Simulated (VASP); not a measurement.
# ZnCdPt3 (Pm-3m) in VASP: notebook, part 2 of 2

VASP 6.6.1.

### Step 3. Relaxation of cell and atoms, LDA

File INCAR:

```
SYSTEM = ZnCdPt3
PREC = Accurate
ENCUT = 600
EDIFF = 1E-6
ISMEAR = 1
SIGMA = 0.1
LREAL = .FALSE.
LASPH = .TRUE.
NELM = 100
ALGO = Normal
ISIF = 3
LWAVE = .FALSE.
LCHARG = .FALSE.
IBRION = 2
NSW = 40
EDIFFG = -0.02
```

File KPOINTS:

```
Automatic mesh
0
G
  7 7 7
  0 0 0
```

File POSCAR:

```
ZnCdPt3
1.0
    4.1456724800      0.0000000000      0.0000000000
    0.0000000000      4.1456724800      0.0000000000
    0.0000000000      0.0000000000      4.1456724800
Zn Cd Pt
1 1 3
Direct
    0.0000000000      0.0000000000      0.0000000000
    0.5000000000      0.5000000000      0.5000000000
    0.5000000000      0.0000000000      0.0000000000
    0.0000000000      0.5000000000      0.0000000000
    0.0000000000      0.0000000000      0.5000000000
```

Potentials or basis: VASP PAW LDA potentials, release 64 (Zn, Cd, Pt).

Launch:

```bash
> cat potpaw_LDA.64/Zn/POTCAR potpaw_LDA.64/Cd/POTCAR potpaw_LDA.64/Pt/POTCAR > POTCAR
> mpirun -np 1 vasp_std > vasp.out
```

OUTCAR:

```text
SYSTEM = ZnCdPt3
   PREC = Accurate
   ENCUT = 600
   EDIFF = 1E-6
   ISMEAR = 1
   LREAL = .FALSE.
   LASPH = .TRUE.
   NELM = 100
   ISIF = 3
   IBRION = 2
   NSW = 40
   EDIFFG = -0.02

 ion  position               nearest neighbor table
   1  0.000  0.000  0.000-   3 2.07   4 2.07   5 2.07   5 2.07   4 2.07   3 2.07
   2  0.500  0.500  0.500-   3 2.93   4 2.93   5 2.93   3 2.93   4 2.93   3 2.93   5 2.93   3 2.93
                             4 2.93   5 2.93   4 2.93   5 2.93
   3  0.500  0.000  0.000-   1 2.07   1 2.07   4 2.93   5 2.93   2 2.93   5 2.93   2 2.93   4 2.93
                             2 2.93   2 2.93   4 2.93   5 2.93   5 2.93   4 2.93
   4  0.000  0.500  0.000-   1 2.07   1 2.07   3 2.93   5 2.93   2 2.93   5 2.93   2 2.93   3 2.93
                             5 2.93   5 2.93   2 2.93   3 2.93   2 2.93   3 2.93
   5  0.000  0.000  0.500-   1 2.07   1 2.07   3 2.93   4 2.93   2 2.93   3 2.93   4 2.93   2 2.93
                             4 2.93   4 2.93   2 2.93   3 2.93   3 2.93   2 2.93

  LATTYP: Found a simple cubic cell.
 ALAT       =     4.1456724800

  Lattice vectors:

 A1 = (   4.1456724800,   0.0000000000,   0.0000000000)
 A2 = (   0.0000000000,   4.1456724800,   0.0000000000)
 A3 = (   0.0000000000,   0.0000000000,   4.1456724800)

Analysis of symmetry for initial positions (statically):
=====================================================================
 Subroutine PRICEL returns:
 Original cell was already a primitive cell.

 Routine SETGRP: Setting up the symmetry group for a
 simple cubic supercell.

[... 211 lines left out ...]
 E-fermi :   0.7079     XC(G=0):  -9.4010

 val. band max:        0.7071241254   @ k =   0.1429   0.0000   0.0000
 cond. band min:       0.7485799869   @ k =   0.2857   0.2857   0.0000
 fundamental gap:      0.0414558616
 Fermi energy:         0.7079336875

 k-point     1 :       0.0000    0.0000    0.0000
  band No.  band energies     occupation
      1      -7.0631      2.00000
      2      -7.0631      2.00000
      3      -7.0557      2.00000
      4      -7.0557      2.00000
      5      -7.0557      2.00000
      6      -5.6838      2.00000
[... 760 lines left out ...]
  FREE ENERGIE OF THE ION-ELECTRON SYSTEM (eV)
  ---------------------------------------------------
  free  energy   TOTEN  =       -22.7509627070 eV

  energy  without entropy=      -22.7483996122  energy(sigma->0) =      -22.75010834

[... ionic steps 4 to 16 ...]

--------------------------------------- Ionic step       17  -------------------------------------------

 number of electron      54.0000046 magnetization

------------------------ aborting loop because EDIFF is reached ----------------------------------------
[... 73 lines left out ...]
--------------------------------------- Ionic step       19  -------------------------------------------

 number of electron      54.0000045 magnetization

 Free energy of the ion-electron system (eV)
  ---------------------------------------------------
  ext. energy  EPLUGINS =         0.00000000
  ---------------------------------------------------
  free energy    TOTEN  =       -22.85678366 eV

  energy without entropy =      -22.85540690  energy(sigma->0) =      -22.85632474

 E-fermi :   5.3134     XC(G=0): -12.0115

 val. band max:        5.0185780064   @ k =   0.1429   0.1429   0.0000
 cond. band min:       5.3449615438   @ k =   0.1429   0.1429   0.1429
 fundamental gap:      0.3263835375
 Fermi energy:         5.3134179531

 k-point     1 :       0.0000    0.0000    0.0000
  band No.  band energies     occupation
      1      -3.9904      2.00000
      2      -3.0223      2.00000
      3      -3.0223      2.00000
      4      -2.7710      2.00000
      5      -2.7710      2.00000
      6      -2.7710      2.00000
[... 721 lines left out ...]
  FREE ENERGIE OF THE ION-ELECTRON SYSTEM (eV)
  ---------------------------------------------------
  free  energy   TOTEN  =       -22.8567836587 eV

  energy  without entropy=      -22.8554069007  energy(sigma->0) =      -22.85632474

 reached required accuracy - stopping structural energy minimisation
```

Run time: 11 min. Hardware: 1 thread of AMD EPYC 7R43 (Zen 3), shared host; peak memory 0.19 GiB.

What came out:

| Quantity | Value |
| --- | --- |
| Free energy | -22.8568 eV |
| Relaxed volume | 18.41 Å³/atom |
| Relaxed cell | a = 4.515 Å, b = 4.515 Å, c = 4.515 Å, α = 90.00°, β = 90.00°, γ = 90.00° |
| Space group after relaxing (to 0.05 Å) | Pm-3m (No. 221) |
| Energy gained by relaxing | 686.4 meV/atom |
| Ionic steps | 19 |
| Pressure after relaxing | 0.0 GPa |
| Band gap on the k mesh | none (metal or under the smearing width) |

Step by step:
```csv
step,energy change (eV),largest force (eV/Å),pressure (GPa),volume (Å³)
1,0.0000,0.0000,68.72,71.25
2,2.7927,0.0000,-18.21,154.68
3,-3.3261,0.0000,-5.31,96.30
4,-3.4198,0.0000,-2.08,93.72
5,-3.4319,0.0000,-0.18,92.21
6,-3.4315,0.0000,0.48,91.75
7,-3.4315,0.0000,0.46,91.76
8,-3.4315,0.0000,0.44,91.78
9,-3.4315,0.0000,0.45,91.78
10,-3.4315,0.0000,0.44,91.78
11,-3.4315,0.0000,0.44,91.78
12,-3.4315,0.0000,0.44,91.78
13,-3.4315,0.0000,0.44,91.78
14,-3.4316,0.0000,0.43,91.78
15,-3.4316,0.0000,0.41,91.79
16,-3.4316,0.0000,0.39,91.81
17,-3.4317,0.0000,0.31,91.84
18,-3.4318,0.0000,0.25,91.91
19,-3.4319,0.0000,0.04,92.05
```

Final structure:
```
Zn Cd Pt
1.0
     4.51519    0.00000    0.00000
     0.00000    4.51519    0.00000
     0.00000    0.00000    4.51519
Zn Cd Pt
1 1 3
Direct
  0.00000 0.00000 0.00000
  0.50000 0.50000 0.50000
  0.50000 0.00000 0.00000
  0.00000 0.50000 0.00000
  0.00000 0.00000 0.50000
```

Caveat: the volume moved by over 15 % at a fixed basis, so the end points are rough.

### Step 4. Single point, LDA+U

File INCAR:

```
ALGO = Normal
EDIFF = 1E-7
ENCUT = 520
GGA = CA
ISIF = 2
ISMEAR = 1
LASPH = T
LCHARG = F
LDAU = T
LDAUJ = 0 0 0
LDAUL = -1 -1 2
LDAUPRINT = 1
LDAUTYPE = 2
LDAUU = 0 0 4
LMAXMIX = 4
LREAL = F
LWAVE = F
NELM = 100
PREC = Accurate
SIGMA = 0.1
```

File KPOINTS:

```
k-points
0
Gamma
  7 7 7
```

File POSCAR:

```
ZnCdPt3
4.1457
    0.999993361797      0.000000000000      0.000000000000
    0.000000000000      0.999993361797      0.000000000000
    0.000000000000      0.000000000000      0.999993361797
Zn Cd Pt
1 1 3
Direct
    0.0000000000      0.0000000000      0.0000000000
    0.5000000000      0.5000000000      0.5000000000
    0.5000000000      0.0000000000      0.0000000000
    0.0000000000      0.5000000000      0.0000000000
    0.0000000000      0.0000000000      0.5000000000
```

Potentials or basis: VASP PAW LDA potentials, release 54 (Zn, Cd, Pt).

Launch:

```bash
> cat potpaw_LDA.54/Zn/POTCAR potpaw_LDA.54/Cd/POTCAR potpaw_LDA.54/Pt/POTCAR > POTCAR
> mpirun -np 1 vasp_std > vasp.out
```

Run time: 49 s. Hardware: 1 thread of AMD EPYC 7R43 (Zen 3), shared host; peak memory 0.15 GiB.

It converged, with:

```
Free energy            : -12.7320 eV
Pressure               : 56.0 GPa
Band gap on the k mesh : none (metal or under the smearing width)
```

Levels at points of the mesh, in eV from the Fermi level:
```csv
k point,band 24,band 25,band 26,band 27,band 28,band 29,band 30,band 31
"(0.00, 0.00, 0.00)",-0.96,-0.86,-0.86,0.06,0.06,0.06,5.76,6.37
```

Eigenvalues of the final occupation matrices:
| site | spin | trace | eigenvalues |
| --- | --- | --- | --- |
| site 3 d | 1 | 4.47 | 0.87 0.87 0.89 0.89 0.96 |
| site 3 d | 2 | 4.47 | 0.87 0.87 0.89 0.89 0.96 |
| site 4 d | 1 | 4.47 | 0.87 0.87 0.89 0.89 0.96 |
| site 4 d | 2 | 4.47 | 0.87 0.87 0.89 0.89 0.96 |
| site 5 d | 1 | 4.47 | 0.87 0.87 0.89 0.89 0.96 |
| site 5 d | 2 | 4.47 | 0.87 0.87 0.89 0.89 0.96 |

Caveat: the pressure on the cell as given is tens of GPa; U without spin polarisation on a metal has little footing; the U is typed as a test and isn't derived for this compound.

### Step 5. Overview

| task | level | potentials or basis | U | cell | cutoff (eV) | gap on the mesh (eV) | pressure (GPa) | relaxed volume (Å³/atom) |
| --- | --- | --- | --- | --- | --- | --- | --- | --- |
| relaxation of cell and atoms | PBE | VASP PAW PBE potentials, release 64 (Zn, Cd, Pt) | - | relaxed | 600 | none | 0.0 | 19.92 |
| relaxation of cell and atoms | LDA | VASP PAW LDA potentials, release 64 (Zn, Cd, Pt) | - | relaxed | 600 | none | 0.0 | 18.41 |
| single point | LDA+U | VASP PAW LDA potentials, release 54 (Zn, Cd, Pt) | Pt d U = 4 eV | as given | 520 | none | 56.0 | - |

Alike in all rows: no spin polarisation; k mesh 7 × 7 × 7; smearing methfessel-paxton 0.1 eV.

Caveats: the volume moved by over 15 % at a fixed basis, so the end points are rough (some runs); the pressure on the cell as given is tens of GPa (some runs); U without spin polarisation on a metal has little footing (some runs); the U is typed as a test and isn't derived for this compound (some runs).

Total energies depend on the potentials used, so only differences within one code and one set of settings carry meaning.
